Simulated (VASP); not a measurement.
Consider the following.

```yaml
crystal:
  lattice:
    - [2.88913, 0.00000, 0.00000]
    - [0.00000, 2.88913, 0.00000]
    - [0.00000, 0.00000, 2.88913]
  atoms:
    - { symbol: Zn, position: [0.50000, 0.50000, 0.50000] }
    - { symbol: Ni, position: [0.00000, 0.00000, 0.00000] }
```

Level of theory: PBE GGA + U (Dudarev), VASP's PBE PAW potentials (set 64) (plane waves; VASP 6.6.1). Numerical set-up: 400 eV cut-off, 11×11×11 Γ-centred mesh, first-order Methfessel-Paxton smearing of 0.10 eV, potentials Zn Ni, U − J: Zn 3.00 eV, Ni 3.00 eV.

Problem. Give the stress tensor in GPa (positive for a compressed cell).

Solution. 
```
-5.25   0.00   0.00
 0.00  -5.25   0.00
 0.00   0.00  -5.25
```
The pressure is its mean diagonal, -5.25 GPa.

The structure comes from a computed database's ZnNi entry (Pm-3m); how it stands against other phases isn't given here. The cell was not relaxed at this level. The run is one of a series of settings (LDAU = .TRUE., LDAUJ = 0 0, LDAUL = 2 2, LDAUTYPE = 2, LDAUU = 3.0 3.0 against the base run), some of them coarse on purpose. The run is not spin-polarised, so no magnetic state was tried.
